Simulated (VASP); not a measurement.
# Te2W in VASP: single point with PBEsol+D4

Aim: the single point of Te2W with PBEsol+D4.

Program: VASP 6.6.1. These are calculated values, not measurements. Logs are shortened: lines on timing, memory, paths and dates and some standing lists are left out, and cuts for length are marked.

### 1 Starting point

The cell holds a slab with vacuum, 3 atoms: a = 3.411 Å, b = 3.411 Å, c = 25.320 Å, α = 90.00°, β = 90.00°, γ = 120.00°.

The cell was built by a generator and needn't be a form met in nature.

### 2 Single point, PBEsol+D4

Input file INCAR:

```
PREC     = Accurate       # precision mode
ENCUT    = 520            # plane-wave cutoff, eV
EDIFF    = 1E-7           # SCF threshold, eV
ISMEAR   = 0              # smearing method
SIGMA    = 0.04           # smearing width, eV
LREAL    = F              # projectors in reciprocal space
LASPH    = T              # aspherical terms in the spheres
NELM     = 100            # most SCF steps
ALGO     = Normal         # electronic algorithm
ISIF     = 2              # what is computed and relaxed
LWAVE    = F              # write WAVECAR
LCHARG   = T              # write CHGCAR
LDIPOL   = T            
IDIPOL   = 3            
DIPOL    = 0.5 0.5 0.372
GGA      = PS             # functional
IVDW     = 13             # dispersion correction
LELF     = T              # ELF
LVHAR    = T            
LVACPOTAV= T            
NBANDS   = 20             # bands
```

Input file KPOINTS:

```
regular mesh
0
Gamma
  12 12 1
```

Input file POSCAR:

```
Te2W
1.0
    3.4112733953      0.0000000000      0.0000000000
   -1.7056366976      2.9542494195      0.0000000000
    0.0000000000      0.0000000000     25.3200000000
Te W
2 1
Direct
    0.6666666667      0.3333333333      0.2995637127
    0.6666666667      0.3333333333      0.4450076796
    0.3333333333      0.6666666667      0.3722444570
```

Potentials or basis: VASP PAW PBE potentials, release 64 (Te, W_sv).

Command:

```sh
cat potpaw_PBE.64/Te/POTCAR potpaw_PBE.64/W_sv/POTCAR > POTCAR
mpirun -np 1 vasp_std > vasp.out
```

OUTCAR:

```text
PREC = Accurate
   ENCUT = 520
   EDIFF = 1E-7
   ISMEAR = 0
   LREAL = F
   LASPH = T
   NELM = 100
   ISIF = 2
   GGA = PS
   IVDW = 13

 ion  position               nearest neighbor table
   1  0.667  0.333  0.300-   3 2.70   3 2.70   3 2.70   2 3.68
   2  0.667  0.333  0.445-   3 2.70   3 2.70   3 2.70   1 3.68
   3  0.333  0.667  0.372-   1 2.70   1 2.70   1 2.70   2 2.70   2 2.70   2 2.70

  LATTYP: Found a hexagonal cell.
 ALAT       =     3.4112733953
 C/A-ratio  =     7.4224481787

  Lattice vectors:

 A1 = (   3.4112733953,   0.0000000000,   0.0000000000)
 A2 = (  -1.7056366976,   2.9542494195,   0.0000000000)
 A3 = (   0.0000000000,   0.0000000000,  25.3200000000)

Analysis of symmetry for initial positions (statically):
=====================================================================
 Subroutine PRICEL returns:
 Original cell was already a primitive cell.

 Routine SETGRP: Setting up the symmetry group for a
 hexagonal supercell.

 Subroutine GETGRP returns: Found  6 space group operations
 (whereof  6 operations were pure point group operations)
 out of a pool of 24 trial point group operations.

The static configuration has the point symmetry C_3v.

Analysis of symmetry for dynamics (positions and initial velocities):
=====================================================================
 Subroutine PRICEL returns:
 Original cell was already a primitive cell.

 Routine SETGRP: Setting up the symmetry group for a
 hexagonal supercell.

 Subroutine GETGRP returns: Found  6 space group operations
 (whereof  6 operations were pure point group operations)
 out of a pool of 24 trial point group operations.

The dynamic configuration has the point symmetry C_3v.

 Subroutine INISYM returns: Found  6 space group operations
 (whereof  6 operations are pure point group operations),
 and found     1 'primitive' translations

----------------------------------------------------------------------------------------

                                     Primitive cell

  volume of cell :     255.1687

  direct lattice vectors                    reciprocal lattice vectors
     3.411273395  0.000000000  0.000000000     0.293145663  0.169247727  0.000000000
    -1.705636698  2.954249419  0.000000000     0.000000000  0.338495455  0.000000000
     0.000000000  0.000000000 25.320000000     0.000000000  0.000000000  0.039494471

  length of vectors
     3.411273395  3.411273395 25.320000000     0.338495455  0.338495455  0.039494471

  position of ions in fractional coordinates (direct lattice)
     0.666666667  0.333333333  0.299563713
[... 82 lines left out ...]
   POTIM  = 0.5000    time-step for ionic-motion
   TEBEG  =    0.0;   TEEND  =   0.0 temperature during run
   PSTRESS=    0.0 pullay stress
   NELECT =      26.0000    total number of electrons
   NUPDOWN=      -1.0000    fix difference up-down
   EMIN   =  10.00;   EMAX   =-10.00  energy-range for DOS
   EFERMI =   0.00;   METHOD = LEGACY
   ISMEAR =     0;   SIGMA  =   0.04  broadening in eV -4-tet -1-fermi 0-gaus
   EFERMI_NEDOS =   21; number of points for ismear=-14 and -15
   IALGO  =     38    algorithm
   IMIX   =      4    mixing-type and parameters
     AMIX     =   0.40;   BMIX     =  1.00
     AMIX_MAG =   1.60;   BMIX_MAG =  1.00
  volume/ion in A,a.u.               =      85.06       573.99
  Fermi-wavevector in a.u.,A,eV,Ry     =   0.764640  1.444959  7.954970  0.584674
  Thomas-Fermi vector in A             =   1.864586
   LORBIT       =      0    0 simple, 1 ext, 2 COOP (PROOUT), +10 PAW based schemes
   GGA     = PS    functional components
   LHFCALC =     F    Hartree Fock is set to
   AEXX    =    0.0000 exact exchange contribution
   IVDW    =    13    specifies the selected vdW correction
   LEPSILON=     F    determine dielectric tensor
   LRPA    =     F    only Hartree local field effects (RPA)
 non-spin polarized calculation
 Gauss-broadening in eV      SIGMA  =   0.04
  energy-cutoff  :      520.00
  volume of cell :      255.17
 maximum number of plane-waves:      6919
 NGX is ok and might be reduce to    28
   NGX = 13   NGY = 13   NGZ = 95

 dipolmoment           0.000000      0.000000      0.000059 electrons x Angstroem

 number of electron      25.9999999 magnetization

 dipolmoment           0.000000      0.000000     -0.000146 electrons x Angstroem

 Free energy of the ion-electron system (eV)
  ---------------------------------------------------
  ext. energy  EPLUGINS =         0.00000000
  ---------------------------------------------------
  free energy    TOTEN  =       -20.98905256 eV

  energy without entropy =      -20.98905256  energy(sigma->0) =      -20.98905256

 E-fermi :  -0.8172     XC(G=0):  -3.4665

 val. band max:       -1.0245389794   @ k =   0.3333   0.3333   0.0000
 cond. band min:       0.2475772900   @ k =   0.1667   0.1667   0.0000
 fundamental gap:      1.2721162694
 Fermi energy:        -0.8171568999

 k-point     1 :       0.0000    0.0000    0.0000
  band No.  band energies     occupation
      1     -74.7572      2.00000
      2     -39.0607      2.00000
      3     -38.9056      2.00000
      4     -38.9056      2.00000
      5     -14.5131      2.00000
      6     -13.3523      2.00000
[... 426 lines left out ...]
     19       4.2470      0.00000
     20       6.0295      0.00000

------------------------ aborting loop because EDIFF is reached ----------------------------------------

 vacuum level on the upper side and lower side of the slab       (xc-potential included)        -0.130        -0.122

  DFT-D4 for vdW energy calculation

  Edisp (eV):   -0.71572

  FORCE on cell =-STRESS in cart. coord.  units (eV):
  Direction    XX          YY          ZZ          XY          YZ          ZX
  --------------------------------------------------------------------------------------
  -------------------------------------------------------------------------------------
  Total       1.32452     1.32452     0.16969     0.00000    -0.00000    -0.00000
  in kB       8.31650     8.31650     1.06544     0.00000    -0.00000    -0.00000
  external pressure =        5.90 kB  Pullay stress =        0.00 kB

 VOLUME and BASIS-vectors are now :
 -----------------------------------------------------------------------------
  energy-cutoff  :      520.00
  volume of cell :      255.17
      direct lattice vectors                 reciprocal lattice vectors
     3.411273395  0.000000000  0.000000000     0.293145663  0.169247727  0.000000000
    -1.705636698  2.954249419  0.000000000     0.000000000  0.338495455  0.000000000
     0.000000000  0.000000000 25.320000000     0.000000000  0.000000000  0.039494471

 POSITION                                       TOTAL-FORCE (eV/Angst)
 -----------------------------------------------------------------------------------
      1.70564      0.98475      7.58495         0.000000      0.000000     -0.060684
      1.70564      0.98475     11.26759        -0.000000     -0.000000      0.034512
     -0.00000      1.96950      9.42523        -0.000000      0.000000      0.026172
 -----------------------------------------------------------------------------------
    total drift:                                0.000000     -0.000000     -0.000128

  FREE ENERGIE OF THE ION-ELECTRON SYSTEM (eV)
  ---------------------------------------------------
  free  energy   TOTEN  =       -21.7047697785 eV

  energy  without entropy=      -21.7047697785  energy(sigma->0) =      -21.70476978

 vacuum level on the upper side and lower side of the slab         3.664         3.666
```

stdout:

```text
POSCAR found type information on POSCAR TeW
 POSCAR found :  2 types and       3 ions
 scaLAPACK will be used
 -----------------------------------------------------------------------------
|                                                                             |
|                                                                             |
|     You enforced a specific xc type in the INCAR file but a different       |
|     I HOPE YOU KNOW WHAT YOU ARE DOING!                                     |
|                                                                             |
 -----------------------------------------------------------------------------

 LDA part: xc-table for (Slater+PW92), standard interpolation
 POSCAR, INCAR and KPOINTS ok, starting setup
 FFT: planning ... GRIDC
 FFT: planning ... GRID_SOFT
 FFT: planning ... GRID
 WAVECAR not read
 entering main loop
```

Run time: 1.8 min. Hardware: 1 thread of Intel Xeon Platinum 8559C (Emerald Rapids), shared host; peak memory 0.42 GiB.

Results:

```yaml
Free_energy: -21.7048 eV
Largest_force: 0.061 eV/Å
Band_gap_on_the_k_mesh: 1.27 eV, indirect (least direct gap 1.51 eV)
Dispersion_energy_per_atom: -0.239 eV
Ionisation_potential_of_the_upper_face: 4.69 eV
```

Forces on the atoms (eV/Å):
```
Te   0.000  0.000 -0.061
Te   0.000  0.000  0.035
W    0.000  0.000  0.026
```

Levels at points of the mesh, in eV from the valence-band top:
```
           k point  band 10  band 11  band 12  band 13  band 14  band 15  band 16  band 17
(0.00, 0.00, 0.00)    -1.62    -0.88    -0.65    -0.65     3.58     3.58     3.86     3.86
(0.50, 0.00, 0.00)    -2.38    -2.05    -1.08    -0.16     2.16     2.18     3.31     3.51
```

Caveat: the PAW data sets were made with another functional, which shifts forces and pressure a little; spin-orbit coupling is left out, which moves the levels of the heavy elements.
